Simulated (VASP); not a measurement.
# CH₂O, constrained molecular dynamics: which settings are enough?

CH₂O, molecule in box, 4 atoms in the cell. PBE, constrained or biased molecular dynamics; PAW potentials C, O, H (PBE set). VASP 6.6.1.

Wanted: energy drift within 1 meV/atom/ps; energy fluctuation within 1 meV/atom.

Held coordinates: all bonds to hydrogen; Forces: trained on the fly.

POSCAR:
```
H2CO
   1.00000000000000
     7.5000000000000000    0.0000000000000000    0.0000000000000000
     0.0000000000000000    8.0000000000000000    0.0000000000000000
     0.0000000000000000    0.0000000000000000    8.0000000000000000
  C               O               H
     1     1     2
Direct
     0.5674309095744977    0.6379321639649846    0.4085356857290083
     0.4559722889081771    0.6059199825536479    0.5140192059666651
     0.5459946345930415    0.6088645736962373    0.2733441132465956
     0.6973954080260499    0.6980794233625366    0.4412076979292927
```

The series start from Time step (fs): 1; SHAKETOL: 1e-6. Each series keeps the choices made before it, and each single choice may use up half of a tolerance.

## Time step (fs)

| Time step (fs) | Energy drift (meV/atom/ps) | Energy fluctuation (meV/atom) | Time (s) |
|---|---|---|---|
| 4 | 0.0 | 1.5 | 1.4 |
| 3 | 0.0 | 0.7 | 1.7 |
| 2 | 0.0 | 0.3 | 2.1 |
| 1.5 | 0.0 | 0.2 | 2.4 |
| 1 | 0.0 | 0.1 | 3.4 |
| 0.5 (reference) | 0.0 | 0.0 | 5.7 |

Chosen: 2, the loosest value from which every tighter one stays within half of the tolerance.

## SHAKETOL

| SHAKETOL | Energy drift (meV/atom/ps) | Energy fluctuation (meV/atom) | Time (s) |
|---|---|---|---|
| 0.01 | -0.9 | 2.7 | 2.0 |
| 0.001 | -0.4 | 1.3 | 2.0 |
| 0.0001 | 0.0 | 0.4 | 2.0 |
| 1e-5 | 0.0 | 0.3 | 2.0 |
| 1e-6 | 0.0 | 0.3 | 2.1 |
| 1e-8 (reference) | 0.0 | 0.3 | 2.1 |

Chosen: 0.0001.

## All choices together

| Input | Energy drift (meV/atom/ps) | Energy fluctuation (meV/atom) | Time (s) |
|---|---|---|---|
| no constraints at a long step (naive) | 0.1 | 4.1 | 1.5 |
| chosen settings | 0.0 | 0.4 | 2.0 |
| reference settings throughout | 0.0 | 0.0 | 6.3 |

The tolerance is met.

## The input

INCAR:
```
PREC     = Normal         # precision mode
ENCUT    = 400            # plane-wave cutoff, eV
ISYM     = 0            
ISMEAR   = 0              # smearing method
SIGMA    = 0.05           # smearing width, eV
LWAVE    = F              # write WAVECAR
LCHARG   = F              # write CHGCAR
ML_LMLFF = T            
ML_MODE  = run          
NWRITE   = 0            
IBRION   = 0              # ionic algorithm
ISIF     = 2              # what is computed and relaxed
TEBEG    = 300          
POTIM    = 2.0            # step
RANDOM_SEED= 815282 0 0   
MDALGO   = 1            
ANDERSEN_PROB= 0.0          
SHAKETOL = 1E-4         
NSW      = 5000           # ionic steps
ML_OUTBLOCK= 10            
```

KPOINTS:
```
k-points
0
Gamma
  1 1 1
```

ICONST:
```
R 1 3 0
R 1 4 0
```

Commands:
```
cat potpaw_PBE.64/C/POTCAR potpaw_PBE.64/O/POTCAR potpaw_PBE.64/H/POTCAR > POTCAR
cp ../ML_FF ML_FF
cp ../POSCAR.min POSCAR
mpirun -np 4 vasp_gam > vasp.out
```

Limits: ML_FF is the force field of an earlier training run on this subject; POSCAR.min is its relaxed minimum; forces come from a force field fitted to DFT on this subject alone.

The chosen input took VASP 6.6.1 2.0 s on 4 cores (Intel Xeon Platinum 8488C (Sapphire Rapids)), a shared host.
